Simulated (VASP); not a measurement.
VASP runs on FePt (L1_0) share one base input (PBE GGA, plane waves, VASP's PBE PAW potentials (set 64)) and change the settings named in each case.

**INCAR**
```
LREAL = .FALSE.
EDIFF = 1E-6   # SCF stop (eV)
ISMEAR = 1   # Methfessel-Paxton
NELM = 100   # most electronic steps
LORBIT = 10
SYSTEM = FePt
LASPH = .TRUE.   # aspherical one-centre terms
PREC = Accurate
SIGMA = 0.1   # width (eV)
LWAVE = .FALSE.
MAGMOM = 3.0 0.0
GGA = PE   # PBE
ISPIN = 2   # spin-polarised
LCHARG = .FALSE.
ISIF = 2   # forces and stress, cell fixed
ENCUT = 400   # plane-wave cut-off (eV)
ALGO = Normal   # blocked Davidson
LMAXMIX = 6   # l cut-off of mixed one-centre charges
```

**POSCAR**
```
FePt
1
    2.7200000000     0.0000000000     0.0000000000
    0.0000000000     2.7200000000     0.0000000000
    0.0000000000     0.0000000000     3.7100000000
Fe Pt
1 1
Direct
  0.0000000000   0.0000000000   0.0000000000
  0.5000000000   0.5000000000   0.5000000000
```

### KPOINTS
```
Regular mesh
0
Gamma
  12 12 9
0 0 0
```

POTCAR, in this order: Fe Pt (PBE.64 set). Program: vasp_std.

```
change        pressure (GPa)  electronic steps
------------  --------------  ----------------
base run                4.04                15
EDIFF = 1E-2            3.06                11
EDIFF = 1E-3            4.06                11
EDIFF = 1E-4            3.63                13
EDIFF = 1E-5            3.71                13
EDIFF = 1E-8            4.06                19
```

The changes in pressure are leftover SCF error, not physics. With loose stops the pressure scatters without a steady trend: 1E-3 happens to land on the value of the tightest run, while 1E-4 and 1E-5 fall below it. A small change in energy between steps doesn't ensure a converged stress, so a pressure should be checked with a tighter EDIFF.

 

Unless said otherwise, spin-orbit coupling is left out, though it shifts the bands of the heavy elements here.

Left out are runs that ran out of time, are held back, or changed the cell or the kind of run, fixed moments of cells without a moment, rows past the twelfth, gaps on odd meshes, pressures of charged cells and columns that move by less than the noise.

The compound is FePt in the L1_0 structure. The cell was not relaxed at this level. The spin order is the one that the start imposed; others were not tried in this run.
